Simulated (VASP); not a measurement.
Output of a VASP run:

OSZICAR:
```
       N       E                     dE             d eps       ncg     rms          rms(c)
DAV:   1     0.134456424980E+03    0.13446E+03   -0.94360E+03   280   0.124E+03
DAV:   2     0.473003071288E-01   -0.13441E+03   -0.13091E+03   298   0.336E+02
DAV:   3    -0.106074158054E+02   -0.10655E+02   -0.10612E+02   340   0.941E+01
DAV:   4    -0.108286203494E+02   -0.22120E+00   -0.22124E+00   334   0.141E+01
DAV:   5    -0.108325241878E+02   -0.39038E-02   -0.39035E-02   366   0.195E+00    0.364E+00
DAV:   6    -0.100016175298E+02    0.83091E+00   -0.18735E+00   296   0.654E+00    0.285E+00
DAV:   7    -0.995173035466E+01    0.49887E-01   -0.22601E-01   304   0.235E+00    0.190E+00
DAV:   8    -0.996103197804E+01   -0.93016E-02   -0.19864E-02   286   0.127E+00    0.640E-01
DAV:   9    -0.996088216613E+01    0.14981E-03   -0.53671E-04   364   0.191E-01    0.485E-01
DAV:  10    -0.996283958332E+01   -0.19574E-02   -0.50778E-03   280   0.414E-01    0.177E-01
DAV:  11    -0.996281920684E+01    0.20376E-04   -0.11287E-04   346   0.914E-02    0.918E-02
DAV:  12    -0.996285859186E+01   -0.39385E-04   -0.11406E-04   280   0.818E-02    0.382E-02
DAV:  13    -0.996286083172E+01   -0.22399E-05   -0.96182E-06   310   0.195E-02    0.133E-02
DAV:  14    -0.996286045663E+01    0.37509E-06   -0.10578E-06   224   0.902E-03
   1 F= -.99628605E+01 E0= -.99631689E+01  d E =0.925206E-03
```

File OUTCAR:
```
------------------------ aborting loop because EDIFF is reached ----------------------------------------
  FORCE on cell =-STRESS in cart. coord.  units (eV):
  Direction    XX          YY          ZZ          XY          YZ          ZX
  --------------------------------------------------------------------------------------
  Total       -0.6217399     -0.6217399     -0.6217399     -0.0000000      0.0000000     -0.0000000
  in kB      -13.4228754    -13.4228754    -13.4228754     -0.0000000      0.0000000     -0.0000000
  external PRESSURE =     -13.4228754 kB  Pullay stress =       0.0000000 kB
  volume of cell :       74.21
      direct lattice vectors                 reciprocal lattice vectors
     0.000000000  3.335400000  3.335400000    -0.149907058  0.149907058  0.149907058
     3.335400000  0.000000000  3.335400000     0.149907058 -0.149907058  0.149907058
     3.335400000  3.335400000  0.000000000     0.149907058  0.149907058 -0.149907058
 POSITION                                       TOTAL-FORCE (eV/Angst)
 -----------------------------------------------------------------------------------
      1.66770      1.66770      1.66770         0.000000      0.000000     -0.000000
      5.00310      5.00310      5.00310        -0.000000     -0.000000      0.000000
      0.00000      0.00000      0.00000        -0.000000      0.000000      0.000000
 -----------------------------------------------------------------------------------
    total drift:                               -0.000000     -0.000000      0.000000
  FREE ENERGIE OF THE ION-ELECTRON SYSTEM (eV)
  ---------------------------------------------------
  free  energy   TOTEN  =        -9.9628604566 eV

  energy  without entropy=       -9.9637856627  energy(sigma->0) =       -9.96316886
```
(Selected blocks of OUTCAR.)

### POSCAR
```
Na2S
1
    0.0000000000     3.3354000000     3.3354000000
    3.3354000000     0.0000000000     3.3354000000
    3.3354000000     3.3354000000     0.0000000000
Na S
2 1
Direct
  0.2500000000   0.2500000000   0.2500000000
  0.7500000000   0.7500000000   0.7500000000
  0.0000000000   0.0000000000   0.0000000000
```

Reconstruct the remaining input files.

One answer among several that fit: the input of the run itself, PBE GGA, plane waves, VASP's PBE PAW potentials (set 64).

INCAR:
```
ALGO = Normal
EDIFF = 1E-6
ENCUT = 400
GGA = PE
ISIF = 2
ISMEAR = 1
LASPH = .TRUE.
LCHARG = .FALSE.
LREAL = .FALSE.
LWAVE = .FALSE.
NELM = 100
PREC = Accurate
SIGMA = 0.05
SYSTEM = Na2S
```

File KPOINTS:
```
Automatic mesh
0
Gamma
5 5 5
0 0 0
```

POTCAR, in this order: Na_pv S (PBE.64 set). Program: vasp_std.

The compound is Na2S in the antifluorite structure. The cell was not relaxed at this level. The run is one of a series of settings (ISMEAR = 1 against the base run), some of them coarse on purpose.
